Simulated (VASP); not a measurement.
VASP runs on BaSnO₃ (space group Pm-3m) share one base input (PBE GGA, plane waves, VASP's PBE PAW potentials (set 64)) and change the settings named in each case.

**INCAR**
```
SYSTEM = BaSnO3
PREC = Accurate; ENCUT = 400; LREAL = .FALSE.
LASPH = .TRUE.
EDIFF = 1E-6; NELM = 100; ALGO = Normal
LMAXMIX = 4
ISMEAR = -1; SIGMA = 0.05
GGA = PE
ISIF = 2
LWAVE = .FALSE.; LCHARG = .FALSE.
```

**POSCAR**
```
BaSnO3
1
    4.1422270000     0.0000000000     0.0000000000
    0.0000000000     4.1422270000     0.0000000000
    0.0000000000     0.0000000000     4.1422270000
Ba Sn O
1 1 3
Direct
  0.5000000000   0.5000000000   0.5000000000
  0.0000000000   0.0000000000   0.0000000000
  0.0000000000   0.5000000000   0.0000000000
  0.5000000000   0.0000000000   0.0000000000
  0.0000000000   0.0000000000   0.5000000000
```

KPOINTS:
```
Automatic mesh
0
Gamma
4 4 4
0 0 0
```

POTCAR, in this order: Ba_sv Sn_d O (PBE.64 set). Program: vasp_std.

```
change                                                                                                                                                  E(σ→0) (eV/atom)  pressure (GPa)
------------------------------------------------------------------------------------------------------------------------------------------------------  ----------------  --------------
base run                                                                                                                                                         -6.2896            0.59
GGA = PS                                                                                                                                                         -6.6785               …
GGA_COMPAT = .FALSE., LNONCOLLINEAR = .TRUE., LSORBIT = .TRUE., MAGMOM = 0.0 0.0 0.0 0.0 0.0 0.0 0.0 0.0 0.0 0.0 0.0 0.0 0.0 0.0 0.0, program vasp_ncl           -6.3352            0.50
KPOINTS 3×3×3 Γ-centred mesh                                                                                                                                     -6.2859            0.46
```

Fill in the missing entries.

- GGA = PS, pressure (GPa): -5.15

Energies of different potentials or functionals have different zeros.  Unless said otherwise, spin-orbit coupling is left out, though it shifts the bands of the heavy elements here. At 400 eV the pressure can carry a Pulay error.

Left out are runs that ran out of time, are held back, or changed the cell or the kind of run, fixed moments of cells without a moment, rows past the twelfth, gaps on odd meshes, pressures of charged cells and columns that move by less than the noise.

The structure comes from a computed database's BaSnO3 entry; how it stands against other phases isn't given here. The cell was not relaxed at this level, its lattice was scaled by up to 2.5 %.
